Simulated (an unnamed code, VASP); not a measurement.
**As (black arsenene monolayer) in two plane-wave programs**

One calculation is typed for both programs; each brings its own data sets. How far apart do they land? The cell is taken from a series of runs on this material, whose earlier steps may have relaxed, scaled, displaced or heated it; both programs get it as it stands.

Program: the unnamed code. Level of theory: plane waves, with VASP 6.6.1 beside it; PBE with D3(BJ). Results are calculated unless marked as measured.

**1. The structure**

The cell holds 4 atoms: 4 As. Its edges and angles: a = 4.512 Å, b = 3.698 Å, c = 20.405 Å, α = 90.0°, β = 90.0°, γ = 90.0°. Vacuum lies along c.

Coordinates:

```xyz
4
Lattice="4.5122 0.0000 0.0000 0.0000 3.6975 0.0000 0.0000 0.0000 20.4048" Properties=species:S:1:pos:R:3
As    0.2835    0.0000    9.0000
As    1.9730    1.8488    9.0000
As    4.2287    0.0000   11.4048
As    2.5393    1.8488   11.4048
```

**2. VASP: single point, PBE with D3(BJ)**

With cell and atoms fixed, the geometry can't cause a difference; cores, projectors, grids and the points listed under the comparison can.

Lines of VASP's logs that name or quote its potential files are left out.

Contents of INCAR:

```
SYSTEM = As
PREC = Accurate
ENCUT = 400
EDIFF = 1E-06
NELM = 120
ISMEAR = -1
SIGMA = 0.05
LREAL = .FALSE.
ALGO = Normal
GGA = PE
IVDW = 12
NBANDS = 16
LORBIT = 11
LWAVE = .FALSE.
LCHARG = .FALSE.
ISIF = 2
LDIPOL = .TRUE.
IDIPOL = 3
DIPOL = 0.5 0.5 0.5
LVHAR = .TRUE.
LASPH = .TRUE.
GGA_COMPAT = .FALSE.
EFERMI = MIDGAP
NELMDL = -8
```

Contents of POSCAR:

```
As
1.0
    4.5122351152      0.0000000000      0.0000000000
    0.0000000000      3.6975446651      0.0000000000
    0.0000000000      0.0000000000     20.4047861748
As
4
Direct
    0.0628361455      0.0000000000      0.4410729876
    0.4372497759      0.5000000000      0.4410736872
    0.9371638545      0.0000000000      0.5589270124
    0.5627502241      0.5000000000      0.5589263128
```

Contents of KPOINTS:

```
Automatic mesh
0
Gamma
10 12 1
0 0 0
```

Potentials, in the order of the species: As (PBE family, release 64).

Started as:

```sh
mpirun -np 1 vasp_std
```

Numbers of over 12 decimals in the logs are rounded to 6 here.

Output:

```text
[banner, memory and clock lines left out]
running    1 mpi-ranks, on    1 nodes
 distrk:  each k-point on    1 cores,    1 groups
 distr:  one band on    1 cores,    1 groups

 POSCAR found type information on POSCAR As
 POSCAR found :  1 types and       4 ions
 LDA part: xc-table for (Slater+PW92), standard interpolation
 POSCAR, INCAR and KPOINTS ok, starting setup
 FFT: planning ... GRIDC
 FFT: planning ... GRID_SOFT
 FFT: planning ... GRID
 WAVECAR not read
 entering main loop
       N       E                     dE             d eps       ncg     rms          rms(c)
DAV:   1     0.119287213425E+03    0.11929E+03   -0.53772E+03  1344   0.701E+02
DAV:   2    -0.438110217089E+01   -0.12367E+03   -0.11842E+03  2000   0.142E+02
DAV:   3    -0.183043612566E+02   -0.13923E+02   -0.13867E+02  1912   0.562E+01
DAV:   4    -0.186048259478E+02   -0.30046E+00   -0.30001E+00  1784   0.101E+01
DAV:   5    -0.186107174779E+02   -0.58915E-02   -0.58893E-02  1864   0.125E+00
DAV:   6    -0.186108757430E+02   -0.15827E-03   -0.15825E-03  1864   0.202E-01
DAV:   7    -0.186108800371E+02   -0.42940E-05   -0.42939E-05  1896   0.271E-02
DAV:   8    -0.186108802362E+02   -0.19918E-06   -0.19900E-06  1616   0.533E-03    0.475E+00
DAV:   9    -0.185425441460E+02    0.68336E-01   -0.32558E-02  1512   0.933E-01    0.285E+00
DAV:  10    -0.184944556454E+02    0.48089E-01   -0.78510E-02  1680   0.144E+00    0.178E-01
DAV:  11    -0.184919286979E+02    0.25269E-02   -0.42108E-03  1776   0.335E-01    0.751E-02
DAV:  12    -0.184902088959E+02    0.17198E-02   -0.13571E-03  1768   0.166E-01    0.415E-02
DAV:  13    -0.184903567036E+02   -0.14781E-03   -0.26542E-04  1568   0.743E-02    0.202E-02
DAV:  14    -0.184907687795E+02   -0.41208E-03   -0.27570E-04  1608   0.653E-02    0.149E-02
DAV:  15    -0.184913475483E+02   -0.57877E-03   -0.70179E-05  1472   0.449E-02    0.579E-03
DAV:  16    -0.184915898495E+02   -0.24230E-03   -0.11734E-05  1648   0.182E-02    0.318E-03
DAV:  17    -0.184917158508E+02   -0.12600E-03   -0.49729E-06  1504   0.788E-03    0.151E-03
DAV:  18    -0.184917453529E+02   -0.29502E-04   -0.35235E-06  1464   0.596E-03    0.729E-04
DAV:  19    -0.184917565778E+02   -0.11225E-04   -0.35980E-07  1280   0.189E-03    0.552E-04
DAV:  20    -0.184917743721E+02   -0.17794E-04   -0.16275E-06  1416   0.325E-03    0.542E-04
DAV:  21    -0.184917814019E+02   -0.70297E-05   -0.27468E-07  1296   0.153E-03    0.181E-04
DAV:  22    -0.184917824584E+02   -0.10565E-05   -0.17317E-08  1200   0.469E-04    0.118E-04
DAV:  23    -0.184917830795E+02   -0.62112E-06   -0.16572E-08  1104   0.391E-04
   1 F= -.19521488E+02 E0= -.19521411E+02  d E =-.154229E-03
```

From OUTCAR (step 2):

```text
ion  position               nearest neighbor table
   1  0.063  0.000  0.441-   3 2.47   2 2.50   2 2.50
   2  0.437  0.500  0.441-   4 2.47   1 2.50   1 2.50
   3  0.937  0.000  0.559-   1 2.47   4 2.50   4 2.50
   4  0.563  0.500  0.559-   2 2.47   3 2.50   3 2.50

  LATTYP: Found a simple orthorhombic cell.
 ALAT       =     3.6975446651
 B/A-ratio  =     1.2203328219
 C/A-ratio  =     5.5184691526

 Subroutine GETGRP returns: Found  4 space group operations
 (whereof  4 operations were pure point group operations)

The static configuration has the point symmetry C_2h.

 Found     42 irreducible k-points:

   k-points           NKPTS =     42   k-points in BZ     NKDIM =     42   number of bands    NBANDS=     16

   dimension x,y,z NGX =    30 NGY =   24 NGZ =  140
   dimension x,y,z NGXF=    60 NGYF=   48 NGZF=  280

   ENCUT  =  400.0 eV  29.40 Ry    5.42 a.u.   7.36  6.03 33.28*2*pi/ulx,y,z

   NELECT =      20.0000    total number of electrons

 k-points in reciprocal lattice and weights: Automatic mesh
   0.00000000  0.00000000  0.00000000       0.008
   0.10000000  0.00000000  0.00000000       0.017
   0.20000000  0.00000000  0.00000000       0.017
   0.30000000  0.00000000  0.00000000       0.017
   0.40000000  0.00000000  0.00000000       0.017
   0.50000000  0.00000000  0.00000000       0.008
   0.00000000  0.08333333  0.00000000       0.017
   0.10000000  0.08333333  0.00000000       0.033
   0.20000000  0.08333333  0.00000000       0.033
[...]
0.40000000  0.50000000  0.00000000       0.017
   0.50000000  0.50000000  0.00000000       0.008

 dipolmoment           0.000000      0.000000     -0.000000 electrons x Angstroem

 average (electrostatic) potential at core
       1 -56.9101       2 -56.9103       3 -56.9101       4 -56.9103

 E-fermi :  -1.6759

 k-point     1 :       0.0000    0.0000    0.0000
  band No.  band energies     occupation
    ...
      6      -6.0036      2.00000
      7      -5.0770      2.00000
      8      -3.8688      2.00000
      9      -3.4087      2.00000
     10      -2.1437      1.99983
     11      -1.4404      0.01784
     12      -0.0410      0.00000
     13       0.5381      0.00000
     14       1.2601      0.00000
     15       1.9066      0.00000
    ...

 k-point     2 :       0.1000    0.0000    0.0000
  band No.  band energies     occupation
    ...
      6      -5.7901      2.00000
      7      -5.0219      2.00000
      8      -3.6242      2.00000
      9      -3.4026      2.00000
     10      -2.4510      2.00000
     11      -1.2158      0.00020
     12       0.0382      0.00000
     13       0.3510      0.00000
     14       1.0890      0.00000
     15       1.9782      0.00000
    ...

 k-point     3 :       0.2000    0.0000    0.0000
  band No.  band energies     occupation
    ...
      6      -5.2323      2.00000
      7      -4.8604      2.00000
      8      -3.4040      2.00000
      9      -3.0216      2.00000
     10      -3.0024      2.00000
     11      -0.8534      0.00000
     12      -0.1748      0.00000
     13       0.2317      0.00000
     14       0.7199      0.00000
     15       2.1917      0.00000
    ...

 Edisp (eV)   -1.02971

  Total       0.12368     0.18067     0.18026     0.00000     0.00000     0.00312
  in kB       0.58208     0.85029     0.84836     0.00000     0.00000     0.01470
  external pressure =        0.76 kB  Pullay stress =        0.00 kB

  energy-cutoff  :      400.00
  volume of cell :      340.44
      direct lattice vectors                 reciprocal lattice vectors
     4.512235115  0.000000000  0.000000000     0.221619657  0.000000000  0.000000000
     0.000000000  3.697544665  0.000000000     0.000000000  0.270449742  0.000000000
     0.000000000  0.000000000 20.404786175     0.000000000  0.000000000  0.049008110

 POSITION                                       TOTAL-FORCE (eV/Angst)
 -----------------------------------------------------------------------------------
      0.28353      0.00000      9.00000        -0.039766     -0.000000     -0.041256
      1.97297      1.84877      9.00001         0.038465      0.000000     -0.041311
      4.22870      0.00000     11.40479         0.039766      0.000000      0.041256
      2.53926      1.84877     11.40477        -0.038465      0.000000      0.041311
 -----------------------------------------------------------------------------------
    total drift:                                0.000000      0.000000     -0.000000

  FREE ENERGIE OF THE ION-ELECTRON SYSTEM (eV)
  ---------------------------------------------------
  free  energy   TOTEN  =       -19.5214884308 eV

  energy  without entropy=      -19.5213342016  energy(sigma->0) =      -19.52141132

 vacuum level on the upper side and lower side of the slab         2.375         2.375

 total charge
# of ion       s       p       d       tot
------------------------------------------
    1        1.291   1.381   0.044   2.716
    2        1.291   1.381   0.044   2.716
    3        1.291   1.381   0.044   2.716
    4        1.291   1.381   0.044   2.716
--------------------------------------------------
tot          5.165   5.523   0.177  10.865

[... 3 further parts left out ...]
```

**3. The unnamed code: single point, PBE with D3(BJ)**

The unnamed code runs on its default PAW (the set named soft_2) files.

The same cell, functional, mesh and smearing now go to the unnamed code, which takes its cutoff from its data sets.

Contents of input.yaml:

```yaml
crystal:
  lattice:
    - [4.5122351152, 0.0, 0.0]
    - [0.0, 3.6975446651, 0.0]
    - [0.0, 0.0, 20.4047861748]
  atoms:
    - { symbol: As, position: [0.0628361455, 0.0, 0.4410729876] }
    - { symbol: As, position: [0.4372497759, 0.5, 0.4410736872] }
    - { symbol: As, position: [0.9371638545, 0.0, 0.5589270124] }
    - { symbol: As, position: [0.5627502241, 0.5, 0.5589263128] }
kpoints:
  mp_grid: { grid: [10, 12, 1] }
  band_path:
    path:
      - [0, 0, 0]
      - [0.5, 0, 0]
      - [0.5, 0.5, 0]
      - [0, 0, 0]
      - [0, 0.5, 0]
      - [0.5, 0.5, 0]
    npoints: 16
hamiltonian:
  xc: pbe
  dispersion: d3bj
scf:
  occupations: { method: fermi_dirac, width: 0.05 }
  convergence: { dr2_threshold: 1.0e-10 }
efield:
  axis: 3
  dipole_correction: true
  ramp_position: 0.97
  ramp_width: 0.06
  amplitude: 0
output:
  dos: { projected: true, e_range: [-6, 5] }
  bader: true
  write_potential: true
  write_density: true
  volumetric_format: npy
  elf: true
```

Started as:

```sh
dft run input.yaml --threads 2 --pin off --max-ram 3072MiB --backend cpu --events-out ev --progress --plain --runs-dir out
```

Output:

```text
Engine: dft, aarch64-unknown-linux-gnu
Pseudopotentials: kind: paw
Pseudopotential: As, paw, valence charge 15, recommended cutoff 420 eV (normal), As.paw
Functional definition: PBE
  parameter kappa = 0.804
  parameter beta = 0.066725
  exchange = pbe_x(kappa = kappa, mu = beta*pi^2/3)
  correlation = pbe_c(beta = beta)
Crystal: 4 atoms, lattice volume = 340.437 Å³
Basis set: ecut = 420 eV, 6655 PW (Γ)
Bands: 36, of which v1, the nominal top of the filled ones, is band 30 counted from 1 (29 counted from 0)
Symmetry: 2 space group operations
k-points: 42 of 120 (time reversal used)
Non-local potential: As, projectors of the file, l = 0: 2, l = 1: 2, l = 2: 3, l = 3: 1
PAW form: soft (Blöchl's): semilocal exchange-correlation on the pseudo side does not see the compensation charge
PAW one-centre angular grid: As, 590 points (default); XC on 64 Gauss nodes
Initial density: superposition of atomic densities (neutral atoms: chi_scale 0, normalization atom), corrected by the library's trained network
Initial wavefunctions: pseudopotential atomic-orbital guess
Functional: x = pbe(κ = 0.804, μ = 0.219515), c = pbe(β = 0.066725)
SCF iter   1: F=—  HF=-19425.391664 eV  |F-HF|=—  |Δ(HF+E_count)|=         —  Δρ=1.07e-3  dr2=4.61e-3  ethr=1.77e-3  p=0.000 e·Å  D=1.73e-14 V/Å  ΔV_dip=-0.00 eV  dr2_dipole=8.55e-9  V_vac-E_F(+/−)=4.12/4.13 eV  ⟨swp⟩=7.0  Hψ=6363  notcnv=0
efield: sawtooth ramp at fractional position 0.9700 (set: `efield.ramp_position`, or a place that a band, a saddle search or an elastic batch's reference lends), width 0.0600; the density the first Hamiltonian is built on has a dipole p = 0.000 e·Å; the dipole correction subtracts the counter field D = 1.73e-14 V/Å, which shifts the + side's vacuum level by -0.00 eV against the − side's; the planar-averaged density in the ramp window peaks in size at 8.7e-6 e/Å³
preconditioner: auto → Resta (q_TF=auto, 2.043 Å⁻¹)  ε∞=2.0  [insulator: Δε(μ)=0.487 eV  Ē_g=8.904 eV  σ=0.050 eV  W_gap=0.98  n_scr=44 (ndim 8)  ℏωp=9.0 eV  f_vac=0.696  D(μ)=0.01/eV (n_scr^D=0)  ε∞_Penn≈2.0  vacuum switching on, ρ_ref=5.7e-3 e/Å³]
SCF iter   2: F=—  HF=-19425.392921 eV  |F-HF|=—  |Δ(HF+E_count)|=   1.26e-3  Δρ=4.81e-4  dr2=5.69e-4  ethr=7.68e-6  p=-0.000 e·Å  D=-2.44e-5 V/Å  ΔV_dip=0.00 eV  dr2_dipole=5.82e-8  V_vac-E_F(+/−)=4.10/4.10 eV  ⟨swp⟩=2.2  Hψ=3266  notcnv=0  defer=26
SCF iter   3: F=—  HF=-19425.393578 eV  |F-HF|=—  |Δ(HF+E_count)|=   6.57e-4  Δρ=2.37e-4  dr2=1.26e-4  ethr=9.49e-7  p=0.000 e·Å  D=4.23e-5 V/Å  ΔV_dip=-0.00 eV  dr2_dipole=1.92e-7  V_vac-E_F(+/−)=4.07/4.07 eV  ⟨swp⟩=3.1  Hψ=2827  notcnv=0  defer=26
SCF iter   4: F=—  HF=-19425.393899 eV  |F-HF|=—  |Δ(HF+E_count)|=   3.21e-4  Δρ=4.39e-5  dr2=2.01e-5  ethr=2.10e-7  p=-0.000 e·Å  D=-1.96e-4 V/Å  ΔV_dip=0.00 eV  dr2_dipole=4.00e-6  V_vac-E_F(+/−)=4.05/4.04 eV  ⟨swp⟩=2.2  Hψ=1951  notcnv=0  defer=27
SCF iter   5: F=—  HF=-19425.393910 eV  |F-HF|=—  |Δ(HF+E_count)|=   1.10e-5  Δρ=3.63e-5  dr2=5.00e-5  ethr=3.35e-8  p=0.001 e·Å  D=3.61e-4 V/Å  ΔV_dip=-0.01 eV  dr2_dipole=1.36e-5  V_vac-E_F(+/−)=4.04/4.05 eV  ⟨swp⟩=2.0  Hψ=1832  notcnv=0  defer=26  recentre
SCF iter   6: F=—  HF=-19425.393905 eV  |F-HF|=—  |Δ(HF+E_count)|=   5.33e-6  Δρ=2.06e-5  dr2=4.64e-6  ethr=3.35e-8  p=-0.000 e·Å  D=-9.66e-5 V/Å  ΔV_dip=0.00 eV  dr2_dipole=9.63e-7  V_vac-E_F(+/−)=4.05/4.04 eV  ⟨swp⟩=2.0  Hψ=1695  notcnv=0  defer=26
SCF iter   7: F=—  HF=-19425.393902 eV  |F-HF|=—  |Δ(HF+E_count)|=   2.17e-6  Δρ=4.71e-6  dr2=2.31e-7  ethr=7.73e-9  p=-0.000 e·Å  D=-1.96e-5 V/Å  ΔV_dip=0.00 eV  dr2_dipole=4.10e-8  V_vac-E_F(+/−)=4.05/4.04 eV  ⟨swp⟩=2.0  Hψ=1718  notcnv=0  defer=26
SCF iter   8: F=—  HF=-19425.393903 eV  |F-HF|=—  |Δ(HF+E_count)|=   4.79e-8  Δρ=7.35e-7  dr2=3.70e-9  ethr=3.85e-10  p=-0.000 e·Å  D=-1.93e-6 V/Å  ΔV_dip=0.00 eV  dr2_dipole=4.67e-10  V_vac-E_F(+/−)=4.04/4.04 eV  ⟨swp⟩=2.0  Hψ=1868  notcnv=0  defer=26
SCF iter   9: F=—  HF=-19425.393903 eV  |F-HF|=—  |Δ(HF+E_count)|=   1.98e-9  Δρ=2.47e-7  dr2=4.53e-10  ethr=6.16e-12  p=-0.000 e·Å  D=-1.43e-7 V/Å  ΔV_dip=0.00 eV  dr2_dipole=1.05e-13  V_vac-E_F(+/−)=4.04/4.04 eV  ⟨swp⟩=2.0  Hψ=2624  notcnv=0  defer=26
SCF iter  10: F=-19425.393903 eV  HF=-19425.393903 eV  |F-HF|=7.64e-11  |Δ(HF+E_count)|=  1.60e-10  Δρ=7.30e-8  dr2=1.83e-11  ethr=1.00e-12  p=-0.000 e·Å  D=-5.57e-8 V/Å  ΔV_dip=0.00 eV  dr2_dipole=1.40e-15  V_vac-E_F(+/−)=4.04/4.04 eV  ⟨swp⟩=7.3  Hψ=4879  notcnv=0
SCF 1 converged in 10 iterations: F = -19425.393903 eV  dr2 = 1.83e-11
  greatest PAW one-centre occupation: 0.999 electrons in one spin orbital (limit 2), on the As atom at site 3 (counted from 0), in its partial waves of l = 2
NSCF: frozen V_eff on 81 k-points
efield: sawtooth ramp at fractional position 0.9700 (kept from the solve that this one continues, or follows in the run), width 0.0600; the density the first Hamiltonian is built on has a dipole p = -0.000 e·Å; the dipole correction subtracts the counter field D = -5.57e-8 V/Å, which shifts the + side's vacuum level by +0.00 eV against the − side's; the planar-averaged density in the ramp window peaks in size at 3.0e-7 e/Å³
WARN: The output density's exchange-correlation potential varies sharply where the density is thin. Do not read a vacuum level from v_tot or v_xc, or from such a field of the output density. On a cell that repeats whose density bears no net charge and no dipole along the vacuum's axis use v_es (v_loc + v_h of the components); under efield.dipole_correction with no amplitude use v_es + v_field, which holds any externa [...]
SCF converged after 10 iterations
Free energy (F): -19425.393903 eV
Harris-Foulkes:  -19425.393903 eV  (|F-HF|=7.64e-11)
Internal energy: -19425.393751 eV  (E = F + TS)
E sigma→0 (E₀):  -19425.393827 eV
Entropy (-TS):   -0.000152 eV (-0.038 meV/atom)
Fermi energy:    -0.332977 eV
Dipole field:    D = -0.000000 V/Å  (p = -0.000000 e·Å, saw-weighted, corrected)
Work function:   Φ+ = 4.0447 eV   Φ− = 4.0447 eV
Levels:          The Fermi level and band energies are counted from a zero that moves with the ramp; work functions are not
--- Per-component energies (eV) ---
  E_band       = -1587.846205
  E_kinetic    = 409.261258
  E_local      = -47552.868649  (includes V_loc(G=0)·N_el)
  E_nonlocal   = -2682.723069
  E_hartree    = 23811.146955
  E_xc         = -315.947438
  E_vxc        = -315.388082  (∫ρ·V_xc dr)
  E_paw        = -7338.593804  (= ΣΔE_a)
  E_vpaw       = 931.578436  (= ΣTr[D̂ρ^β])
  E_aug_tail   = 0.000029  (compensation charges beyond the density's cutoff)
  E_efield     = 0.000000  (sawtooth field / dipole correction)
  E_vefield    = 0.000000  (∫n·V_field dr)
  E_ewald      = 14245.360765
  E_disp       = -1.029798  (pairwise vdW)
  E_smearing   = -0.000152  (= −TS)
  E_closure    = -0.000000  (closes the sum)
  Σ components = -19425.393903   (vs F -19425.393903, Δ=0.00e0)
--- Band table (eV; the first three rows and the last of 42) ---
  k-point 0: bands = [... 26 lower, -3.7225, -2.5306, -2.0594, -0.8131, -0.0967, 1.3247, 1.9003, 2.6053, ... 2 higher]
  k-point 1: bands = [... 26 lower, -3.9281, -2.4831, -2.2732, -0.8748, -0.0309, 1.7853, 2.1813, 2.1991, ... 2 higher]
  k-point 2: bands = [... 26 lower, -4.3055, -2.6311, -2.3585, -1.0690, 0.1643, 1.3494, 2.3872, 2.8248, ... 2 higher]
  k-point 41: bands = [... 26 lower, -4.7864, -4.7859, -2.3592, -2.3582, 1.8935, 1.8949, 4.0114, 4.0116, ... 2 higher]
--- Bader charges: 4 sites ---
  site symbol  charge [e]  shift [e]
     0     As     -0.0001     0.0000
     1     As      0.0000     0.0000
     2     As      0.0000     0.0000
     3     As      0.0000     0.0000
  estimated error of the sums over rays = 2.2e-4 e
```

Run time: 2 min. Hardware: 2 threads of Arm Neoverse N1, shared host; peak memory 0.9 GiB.

**4. Differences**

Known differences besides the potentials themselves: the data sets hold 60 valence electrons in the unnamed code (on its default PAW (the set named soft_2) files) and 20 in VASP; the cutoff is 420 eV in the unnamed code and 400 eV in VASP. Total energies have different zeros and are not compared.

Compared:

```
              quantity  unnamed  VASP  difference
gap on the k mesh (eV)   0.483  0.482      +0.001
```

A gap on the mesh is an upper bound, since the band edges may lie between its points. Where the cell holds vacuum, a pressure given here is an average over it and none of the material.

**5. Results**

```
difference in gap on the k mesh (single point, PBE with D3(BJ)) : 0.0014 eV
```

The difference in gap on the k mesh is 0.0014 eV (single point, PBE with D3(BJ)), within the 0.08 eV picked in this series as the mark of a large difference. The data sets hold unlike numbers of valence electrons (60 in the unnamed code and 20 in VASP), so part of the differences may come from the potentials. How closely two codes agree says nothing of how well the functional describes the real material.

[Lines on the potential files, build, host, timing and source positions are cut from VASP's logs without a mark.]

[Logs are printed without paths, hosts, clocks, repeated set-up lines and the standing remarks that a program may print on its own settings, such as how far it seeks lower states.]

[Hosts, paths, dates, database ids (printed as entryN), source tags and the programs' standing remarks are cut or masked in the printed files.]

[VASP runs that did not converge can be left out without a line of their own.]
